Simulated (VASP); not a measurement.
OSZICAR of a VASP run on K2S (antifluorite):

OSZICAR:
```
       N       E                     dE             d eps       ncg     rms          rms(c)
DAV:   1     0.172352686459E+03    0.17235E+03   -0.11417E+04   512   0.132E+03
DAV:   2     0.270013320511E+01   -0.16965E+03   -0.16572E+03   560   0.391E+02
DAV:   3    -0.111020675398E+02   -0.13802E+02   -0.13783E+02   992   0.825E+01
DAV:   4    -0.113420893967E+02   -0.24002E+00   -0.23999E+00   712   0.107E+01
DAV:   5    -0.113506841982E+02   -0.85948E-02   -0.85947E-02   888   0.146E+00    0.909E+00
DAV:   6    -0.100013519897E+02    0.13493E+01   -0.39390E+00   552   0.103E+01    0.764E+00
DAV:   7    -0.990501107616E+01    0.96341E-01   -0.12064E+00   672   0.490E+00    0.579E+00
DAV:   8    -0.992124448032E+01   -0.16233E-01   -0.46863E-01   560   0.402E+00    0.223E+00
DAV:   9    -0.989215734795E+01    0.29087E-01   -0.17259E-01   640   0.204E+00    0.301E-01
DAV:  10    -0.989334944740E+01   -0.11921E-02   -0.84813E-03   768   0.524E-01    0.306E-01
DAV:  11    -0.989337082591E+01   -0.21379E-04   -0.10046E-04   736   0.800E-02    0.208E-01
DAV:  12    -0.989334267606E+01    0.28150E-04   -0.49771E-04   632   0.153E-01    0.400E-02
DAV:  13    -0.989334635206E+01   -0.36760E-05   -0.38779E-05   784   0.501E-02    0.265E-02
DAV:  14    -0.989334543849E+01    0.91357E-06   -0.30170E-06   552   0.144E-02
   1 F= -.53402442E+01 E0= -.53402442E+01  d E =-.534024E+01
```

**Question.** Which electronic solver shows in the log?

**Answer.** It is blocked Davidson (ALGO = Normal, or the opening steps of other solvers). The INCAR had ALGO = Normal.

**Question.** Can the final energy be trusted as converged?

**Answer.** The run converged. It stopped with EDIFF = 1E-6, NELM = 100, NSW = 40 and EDIFFG = -0.02 after 1 ionic step (LDA (Ceperley-Alder, Perdew-Zunger), plane waves, VASP's LDA PAW potentials (set 64)).

The compound is K2S in the antifluorite structure. This run relaxes it under an external pressure of 10 GPa (PSTRESS = 100), so F and E0 in the last line are enthalpies that include the pV term. The energy itself is that of the last DAV line, -9.8933 eV.
